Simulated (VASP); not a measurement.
All values below come from PBE GGA, VASP's PBE PAW potentials (set 64) (plane waves; VASP).

VASP input:

POSCAR:
```
Ba
1
   -2.5100000000     2.5100000000     2.5100000000
    2.5100000000    -2.5100000000     2.5100000000
    2.5100000000     2.5100000000    -2.5100000000
Ba
1
Direct
  0.0000000000   0.0000000000   0.0000000000
```

INCAR:
```
# general
SYSTEM =Ba
PREC   =Accurate
ENCUT  =480   # plane-wave cut-off (eV)
LREAL  =F   # projection in real space or not
LASPH  =T   # aspherical one-centre terms

# electronic loop
EDIFF  =1E-6
NELM   =100   # most electronic steps
ALGO   =Normal   # blocked Davidson
LMAXMIX=4   # l cut-off of mixed one-centre charges

# smearing
ISMEAR =1   # Methfessel-Paxton
SIGMA  =0.1

# functional
GGA    =PE

# ions
IBRION =2
NSW    =60
ISIF   =3   # ions, shape and volume
EDIFFG =-0.01

# output
LWAVE  =F
LCHARG =F
```

**KPOINTS**
```
Regular mesh
0
Gamma
 9 9 9
```

POTCAR, in this order: Ba_sv (PBE.64 set). Program: vasp_std.

Output of the run:

**OUTCAR**
```
 ion  position               nearest neighbor table
   1  0.000  0.000  0.000-
  LATTYP: Found a body centered cubic cell.
 ALAT       =     5.0200000000
 Subroutine PRICEL returns:
 Original cell was already a primitive cell.
 Subroutine GETGRP returns: Found 48 space group operations
The static configuration has the point symmetry O_h .
The dynamic configuration has the point symmetry O_h .
 Subroutine INISYM returns: Found 48 space group operations
 Subroutine IBZKPT returns following result:
 Found     35 irreducible k-points:

 Following reciprocal coordinates:
            Coordinates               Weight
  0.000000  0.000000  0.000000      1.000000
  0.111111  0.000000  0.000000     12.000000
  0.222222  0.000000  0.000000     12.000000
  0.333333  0.000000  0.000000     12.000000
  0.444444  0.000000  0.000000     12.000000
  0.111111  0.111111  0.000000     24.000000
  0.222222  0.111111  0.000000     48.000000
  0.333333  0.111111  0.000000     48.000000
  0.444444  0.111111  0.000000     24.000000
  0.222222  0.222222  0.000000     24.000000
  0.333333  0.222222  0.000000     48.000000
  0.333333  0.333333  0.000000      8.000000
  0.111111  0.111111  0.111111      8.000000
  0.222222  0.111111  0.111111     24.000000
  0.333333  0.111111  0.111111     24.000000
 -0.111111  0.111111  0.111111      6.000000
  0.222222  0.222222  0.111111     24.000000
  0.333333  0.222222  0.111111     24.000000
 -0.222222  0.222222  0.111111     24.000000
 -0.333333  0.333333  0.111111     24.000000
 -0.222222  0.333333  0.111111     24.000000
 -0.444444  0.444444  0.111111     24.000000
 -0.333333  0.444444  0.111111     48.000000
 -0.444444 -0.444444  0.111111     24.000000
 -0.333333 -0.444444  0.111111     24.000000
  0.222222  0.222222  0.222222      8.000000
 -0.222222  0.222222  0.222222      6.000000
 -0.333333  0.333333  0.222222     24.000000
 -0.444444  0.444444  0.222222     24.000000
 -0.333333  0.444444  0.222222     24.000000
 -0.444444 -0.444444  0.222222     24.000000
 -0.333333  0.333333  0.333333      6.000000
 -0.444444  0.444444  0.333333     24.000000
 -0.444444 -0.444444  0.333333      8.000000
 -0.444444  0.444444  0.444444      6.000000
   k-points           NKPTS =     35   k-points in BZ     NKDIM =     35   number of bands    NBANDS=      9
   number of dos      NEDOS =    301   number of ions     NIONS =      1
   total plane-waves  NPLWV =  32768
   dimension x,y,z NGX =    32 NGY =   32 NGZ =   32
   dimension x,y,z NGXF=    64 NGYF=   64 NGZF=   64
   ions per type =               1
   PREC   = accura    normal or accurate (medium, high low for compatibility)
   ISTART =      0    job   : 0-new  1-cont  2-samecut
   ICHARG =      2    charge: 1-file 2-atom 10-const
   ISPIN  =      1    spin polarized calculation?
   LNONCOLLINEAR =      F non collinear calculations
   LSORBIT =      F    spin-orbit coupling
   INIWAV =      1    electr: 0-lowe 1-rand  2-diag
   ENCUT  =  480.0 eV  35.28 Ry    5.94 a.u.   7.77  7.77  7.77*2*pi/ulx,y,z
   NELM   =    100;   NELMIN=  2; NELMDL= -5     # of ELM steps
   EDIFF  = 0.1E-05   stopping-criterion for ELM
   LREAL  =      F    real-space projection
   NLSPLINE    = F    spline interpolate recip. space projectors
   LMAXMIX     =    4 max onsite mixed and CHGCAR
   VOSKOWN=      0    Vosko Wilk Nusair interpolation
   EDIFFG = -.1E-01   stopping-criterion for IOM
   NSW    =     60    number of steps for IOM
   NBLOCK =      1;   KBLOCK =     60    inner block; outer block
   IBRION =      2    ionic relax: 0-MD 1-quasi-New 2-CG
   NFREE  =      1    steps in history (QN), initial steepest desc. (CG)
...
```

**OSZICAR**
```
       N       E                     dE             d eps       ncg     rms          rms(c)
DAV:   1     0.543500176230E+02    0.54350E+02   -0.41019E+03   630   0.856E+02
DAV:   2     0.317167065982E+00   -0.54033E+02   -0.53287E+02   745   0.142E+02
DAV:   3    -0.185966620935E+01   -0.21768E+01   -0.21706E+01   845   0.341E+01
DAV:   4    -0.190583324227E+01   -0.46167E-01   -0.46003E-01   901   0.413E+00
DAV:   5    -0.190618177692E+01   -0.34853E-03   -0.34849E-03   944   0.296E-01    0.162E+00
DAV:   6    -0.190589264538E+01    0.28913E-03   -0.26991E-03   858   0.621E-01    0.966E-01
DAV:   7    -0.190639365346E+01   -0.50101E-03   -0.64709E-03   697   0.102E+00    0.441E-02
DAV:   8    -0.190658303049E+01   -0.18938E-03   -0.36075E-04  1038   0.127E-01    0.293E-02
DAV:   9    -0.190659005384E+01   -0.70233E-05   -0.82112E-06   825   0.316E-02    0.751E-03
DAV:  10    -0.190659175124E+01   -0.16974E-05   -0.49973E-06   850   0.166E-02    0.200E-03
DAV:  11    -0.190659184096E+01   -0.89719E-07   -0.45388E-07   401   0.803E-03
   1 F= -.19065918E+01 E0= -.19059990E+01  d E =-.190659E+01
       N       E                     dE             d eps       ncg     rms          rms(c)
DAV:   1    -0.190775928284E+01   -0.11675E-02   -0.32481E-02   637   0.146E+00    0.143E-01
DAV:   2    -0.190692389412E+01    0.83539E-03   -0.16000E-03   643   0.399E-01    0.679E-02
DAV:   3    -0.190668123321E+01    0.24266E-03   -0.15103E-03   915   0.267E-01    0.226E-02
DAV:   4    -0.190668216532E+01   -0.93211E-06   -0.70351E-06   687   0.266E-02
   2 F= -.19066822E+01 E0= -.19060990E+01  d E =-.903244E-04
```

File OUTCAR:
```
------------------------ aborting loop because EDIFF is reached ----------------------------------------
  FORCE on cell =-STRESS in cart. coord.  units (eV):
  Direction    XX          YY          ZZ          XY          YZ          ZX
  --------------------------------------------------------------------------------------
  Total        0.0058883      0.0058883      0.0058883      0.0000000      0.0000000     -0.0000000
  in kB        0.1485124      0.1485124      0.1485124      0.0000000      0.0000000     -0.0000000
  external PRESSURE =       0.1485124 kB  Pullay stress =       0.0000000 kB
  volume of cell :       63.52
      direct lattice vectors                 reciprocal lattice vectors
    -2.513585751  2.513585751  2.513585751     0.000000000  0.198919014  0.198919014
     2.513585751 -2.513585751  2.513585751     0.198919014  0.000000000  0.198919014
     2.513585751  2.513585751 -2.513585751     0.198919014  0.198919014  0.000000000
 POSITION                                       TOTAL-FORCE (eV/Angst)
 -----------------------------------------------------------------------------------
     -0.00000      0.00000      0.00000        -0.000000      0.000000     -0.000000
 -----------------------------------------------------------------------------------
    total drift:                                0.000000      0.000000     -0.000000
  FREE ENERGIE OF THE ION-ELECTRON SYSTEM (eV)
  ---------------------------------------------------
  free  energy   TOTEN  =        -1.9066821653 eV

  energy  without entropy=       -1.9049328080  energy(sigma->0) =       -1.90609905

 reached required accuracy - stopping structural energy minimisation
```
(Selected blocks of OUTCAR.)

File CONTCAR:
```
Ba
   1.00000000000000
    -2.5135857510110555    2.5135857510110555    2.5135857510110555
     2.5135857510110555   -2.5135857510110555    2.5135857510110555
     2.5135857510110555    2.5135857510110555   -2.5135857510110555
  Ba
     1
Direct
     0.0000000000000000    0.0000000000000000    0.0000000000000000
```

File OUTCAR:
```
 val. band max:        1.5158703285   @ k =  -0.4444  -0.4444   0.2222

 cond. band min:       1.6669197113   @ k =  -0.3333   0.3333   0.3333


 Fermi energy:         1.6502847590

 k-point     1 :       0.0000    0.0000    0.0000
  band No.  band energies     occupation
      1     -27.2799      2.00000
      2     -12.2326      2.00000
      3     -12.2326      2.00000
      4     -12.2326      2.00000
      5      -1.1291      2.00000
      6       3.4403     -0.00000
      7       3.4403     -0.00000
      8       3.4403     -0.00000
      9       4.8307      0.00000

 k-point     2 :       0.1111    0.0000    0.0000
  band No.  band energies     occupation
      1     -27.2750      2.00000
      2     -12.2886      2.00000
      3     -12.2499      2.00000
      4     -12.2330      2.00000
      5      -0.9028      2.00000
      6       3.2599     -0.00000
      7       3.3267     -0.00000
      8       3.6727      0.00000
      9       4.5806      0.00000

 k-point     3 :       0.2222    0.0000    0.0000
  band No.  band energies     occupation
      1     -27.2627      2.00000
      2     -12.4257      2.00000
      3     -12.2932      2.00000
      4     -12.2338      2.00000
      5      -0.3055      2.00000
      6       2.8800     -0.00000
      7       2.8893     -0.00000
      8       4.3489      0.00000
      9       4.5395      0.00000

 k-point     4 :       0.3333    0.0000    0.0000
  band No.  band energies     occupation
      1     -27.2486      2.00000
      2     -12.5744      2.00000
      3     -12.3414      2.00000
      4     -12.2348      2.00000
      5       0.3761      2.00000
      6       2.5323     -0.00000
      7       2.5763     -0.00000
      8       4.7651      0.00000
      9       5.0444      0.00000

 k-point     5 :       0.4444    0.0000    0.0000
  band No.  band energies     occupation
      1     -27.2394      2.00000
      2     -12.6677      2.00000
      3     -12.3725      2.00000
...
```

Unless said otherwise, spin-orbit coupling is left out, though it shifts the bands of the heavy elements here.

The crystal is elemental Ba in the bcc structure, a metal. The printed "val. band max" and "cond. band min" are taken from the k-mesh only, so the space between them isn't a band gap. This run relaxes it. Symmetry was kept, so distortions that lower it aren't found.
